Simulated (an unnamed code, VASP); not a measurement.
# SnSe2: VASP beside the unnamed code, part 2 of 2

Aim: how closely do two programs agree when they are given the same cell, functional and k mesh? Of the first pair: The structure shown is the end of the unnamed-code relaxation below.

VASP 6.6.1 and the unnamed code.

So far. Step 3 (VASP: single point, LDA, relaxed cell, pair 1): The run ends at a pressure of 0.03 GPa, with forces up to 0.029 eV/Å.

## 5. The unnamed code: relaxation, LDA

Level of this step: the unnamed code beside VASP: Kohn-Sham DFT, plane waves, LDA (unnamed code).

The two programs are compared at the cell with which this relaxation starts, whose forces are those of its first step.

The structure compared here is the start of the unnamed-code relaxation; VASP solves that cell, so the two are compared at the walk's first step.

input.yaml reads:

```yaml
crystal:
  lattice:
    - [3.8, 0.0, 0.0]
    - [-1.9, 3.2909, 0.0]
    - [0.0, 0.0, 20.0]
  atoms:
    - { symbol: Sn, position: [0.0, 0.0, 0.5] }
    - { symbol: Se, position: [0.333333, 0.666667, 0.57659] }
    - { symbol: Se, position: [0.666667, 0.333333, 0.42341] }
  periodic: [true, true, false]
kpoints:
  mp_grid: { grid: [9, 9, 1] }
hamiltonian:
  xc: lda
scf:
  occupations: { method: gaussian, width: 0.02 }
output:
  forces: true
  stress: true
  eigenvalues: true
relax:
  adjacent_minimum: "off"
  f_tol: 0.005
  max_steps: 80
  cell: { stress_2d_tol: 0.02 }
```

The run is started by

```
$ dft run input.yaml --threads 2 --pin off --max-ram 5120MiB --backend cpu --events-out ev --progress --plain --runs-dir out
```

Numbers of over 12 decimals in the logs are rounded to 6 here.

The log of the run:

```text
[...]
° read free of the cell's end (the report's vacuum.weakly_bound_levels)
--- Relaxed structure (5 steps of the walk, 4 accepted, 1 SCFs on fresh bases) ---
[...]
cell:  # Å, volume = 368.2741 Å³
    - [3.769530, 0.0, 0]
    - [-1.884765, 3.264509, 0]
    - [0, 0, 29.927200]
  atoms:
    - { symbol: Sn, position: [0, 0, 0.334144] }
    - { symbol: Se, position: [0.333333, 0.666667, 0.386885] }
    - { symbol: Se, position: [0.666667, 0.333333, 0.281403] }
[key lines of the parts left out:]
SCF converged after 6 iterations
Free energy (F): -16646.864022 eV
Fermi energy:    -5.747120 eV
P = ½ c Tr σ = -0.0005 N/m
```

The job ended after 27 s (2 threads of Arm Neoverse V1, shared host; peak memory 0.58 GiB).

## 6. VASP: single point, LDA, start cell, pair 2

The same cell, functional (in two slightly different forms), mesh and smearing now go to VASP, with its own data sets.

INCAR reads:

```
SYSTEM = SnSe2
PREC = Accurate
ENCUT = 400
EDIFF = 1E-06
NELM = 120
ISMEAR = 0
SIGMA = 0.02
LREAL = .FALSE.
ALGO = Normal
GGA = CA
NBANDS = 19
LORBIT = 11
LWAVE = .FALSE.
LCHARG = .FALSE.
ISIF = 2
LDIPOL = .TRUE.
IDIPOL = 3
DIPOL = 0.5 0.5 0.334
LVHAR = .TRUE.
LASPH = .TRUE.
GGA_COMPAT = .FALSE.
EFERMI = MIDGAP
NELMDL = -8
KPAR = 2
```

POSCAR reads:

```
SnSe2
1.0
    3.8000020000      0.0000000000      0.0000000000
   -1.9000010000      3.2908980000      0.0000000000
    0.0000000000      0.0000000000     29.9272000000
Sn Se
1 2
Direct
    0.0000000000      0.0000000000      0.3341441899
    0.3333333333      0.6666666667      0.3853283969
    0.6666666667      0.3333333333      0.2829599829
```

KPOINTS reads:

```
Automatic mesh
0
Gamma
9 9 1
0 0 0
```

Potentials, in the order of the species: Sn_d and Se (LDA family, release 64).

The run is started by

```
$ mpirun -np 2 vasp_std
```

The log of the run:

```text
[... set-up lines as in an earlier step ...]
 entering main loop
       N       E                     dE             d eps       ncg     rms          rms(c)
DAV:   1     0.167762306521E+03    0.16776E+03   -0.94555E+03   552   0.842E+02
DAV:   2     0.577401277896E+01   -0.16199E+03   -0.15824E+03   597   0.212E+02
DAV:   3    -0.133901645340E+02   -0.19164E+02   -0.19113E+02   581   0.855E+01
DAV:   4    -0.139320409152E+02   -0.54188E+00   -0.54108E+00   615   0.174E+01
[...]
DAV:  22    -0.136097129798E+02   -0.12882E-05   -0.40776E-08   472   0.862E-04    0.152E-04
DAV:  23    -0.136097140576E+02   -0.10779E-05   -0.12227E-08   435   0.400E-04    0.237E-04
DAV:  24    -0.136097146533E+02   -0.59562E-06   -0.63610E-09   431   0.271E-04
   1 F= -.13609715E+02 E0= -.13609715E+02  d E =0.000000E+00
```

Parts of OUTCAR (step 6):

```text
  Total        0.0649093      0.0649093      1.1941796      0.0000000      0.0000000     -0.0000000
  in kB        0.2778774      0.2778773      5.1122947      0.0000000      0.0000000     -0.0000000
  external PRESSURE =       1.8893498 kB  Pullay stress =       0.0000000 kB

 POSITION                                       TOTAL-FORCE (eV/Angst)
 -----------------------------------------------------------------------------------
      0.00000      0.00000     10.00000        -0.000000     -0.000000      0.000000
     -0.00000      2.19393     11.53180        -0.000000     -0.000000      0.399163
      1.90000      1.09697      8.46820         0.000000      0.000000     -0.399163
 -----------------------------------------------------------------------------------
    total drift:                                0.000000      0.000000      0.000071

  FREE ENERGIE OF THE ION-ELECTRON SYSTEM (eV)
  ---------------------------------------------------
  free  energy   TOTEN  =       -13.6097146533 eV

  energy  without entropy=      -13.6097146533  energy(sigma->0) =      -13.60971465

[... 1 part as in an earlier step ...]

[... 2 further parts left out ...]
[key lines of the parts left out:]
E-fermi :  -3.7334
```

The run ends at a pressure of 0.19 GPa, with forces up to 0.40 eV/Å.

## 7. Comparison

What differs besides the data sets and the points named for the pairs above, as far as they apply: the data sets hold 46 valence electrons in the unnamed code (on its default PAW (the set named soft_2) files) and 26 in VASP; the unnamed code takes its cutoff from its data sets, VASP runs at 400 eV. Total energies have different zeros and are not compared.

Forces (eV/Å; atoms numbered as in POSCAR):

```
atom       unnamed x, y, z          VASP x, y, z
 Sn1   0.000, 0.000, 0.000   0.000, 0.000, 0.000
 Se2   0.000, 0.000, 0.369   0.000, 0.000, 0.399
 Se3  0.000, 0.000, -0.369  0.000, 0.000, -0.399
```

The forces differ by 14 meV/Å r.m.s., which is 7.6 % of the r.m.s. force of 0.188 eV/Å (both taken over all components). Where the cell holds vacuum, a pressure given here is an average over it and none of the material.

## 8. The unnamed code: relaxation, LDA

This run makes the geometry at which the two programs are then compared.

The structure compared here is the end of the unnamed-code relaxation.

This is the run of step 5 again, met here at its other cell.

## 9. VASP: single point, LDA, relaxed cell, pair 3

The same cell, functional (in two slightly different forms), mesh and smearing now go to VASP, with its own data sets.

INCAR is that of step 6.

POSCAR reads:

```
SnSe2
1.0
    3.7695304131      0.0000000000      0.0000000000
   -1.8847652065      3.2645090981      0.0000000000
    0.0000000000      0.0000000000     29.9272000000
Sn Se
1 2
Direct
    0.0000000000      0.0000000000      0.3341441899
    0.3333333333      0.6666666667      0.3868853040
    0.6666666667      0.3333333333      0.2814030758
```

KPOINTS is that of step 6.

The run is started by

```
$ mpirun -np 2 vasp_std
```

The log of the run:

```text
[... set-up lines as in an earlier step ...]
 entering main loop
       N       E                     dE             d eps       ncg     rms          rms(c)
DAV:   1     0.164946641838E+03    0.16495E+03   -0.94081E+03   552   0.844E+02
DAV:   2     0.508969410233E+01   -0.15986E+03   -0.15480E+03   627   0.212E+02
[... 22 cycles as in an earlier step ...]
   1 F= -.13628329E+02 E0= -.13628329E+02  d E =-.243788-156
```

Hardware: 2 MPI ranks of Intel Xeon Platinum 8375C at 2.90GHz (Ice Lake), shared host.

From OUTCAR (step 9):

```text
[... 6 parts as in an earlier step ...]

[... 1 further part left out ...]
[key lines of the parts left out:]
E-fermi :  -3.6128
```

The run ends at a pressure of 0.03 GPa, with forces up to 0.029 eV/Å.

## 10. Side by side

What differs besides the data sets and the points named for the pairs above, as far as they apply: the data sets hold 46 valence electrons in the unnamed code (on its default PAW (the set named soft_2) files) and 26 in VASP. Total energies have different zeros and are not compared.

Compared:

```
              quantity  unnamed  VASP  difference
gap on the k mesh (eV)   0.740  0.753      -0.013
```

The largest component of a force difference here is 29 meV/Å. A gap on the mesh is an upper bound, since the band edges may lie between its points. Where the cell holds vacuum, a pressure given here is an average over it and none of the material.

## 11. Summary of results

```json
{"r.m.s. force difference (single point, LDA, relaxed cell, pair 1)": "13 meV/Å", "r.m.s. force difference (single point, LDA, start cell, pair 2)": "14 meV/Å", "r.m.s. force difference (single point, LDA, relaxed cell, pair 3)": "13 meV/Å"}
```

What this shows: The r.m.s. force difference is 14 meV/Å (single point, LDA, start cell, pair 2), beyond the 12 meV/Å picked in this series as the mark of a large difference. The data sets hold unlike numbers of valence electrons (46 in the unnamed code and 26 in VASP), so part of the differences may come from the potentials. What causes the difference of the single point, LDA, relaxed cell, pair 1 pair stays open here. What causes the difference of the single point, LDA, start cell, pair 2 pair stays open here. What causes the difference of the single point, LDA, relaxed cell, pair 3 pair stays open here. Pairs 1 and 3 hold one cell, so they aren't independent. Such differences can come from data sets, numerical settings and the points named under the comparisons, not from the functional's error against experiment.

[Lines on the potential files, build, host, timing and source positions are cut from VASP's logs without a mark.]

[Logs are printed without paths, hosts, clocks, repeated set-up lines and the standing remarks that a program may print on its own settings, such as how far it seeks lower states.]

[Hosts, paths, dates, database ids (printed as entryN), source tags and the programs' standing remarks are cut or masked in the printed files.]

[VASP runs that did not converge can be left out without a line of their own.]
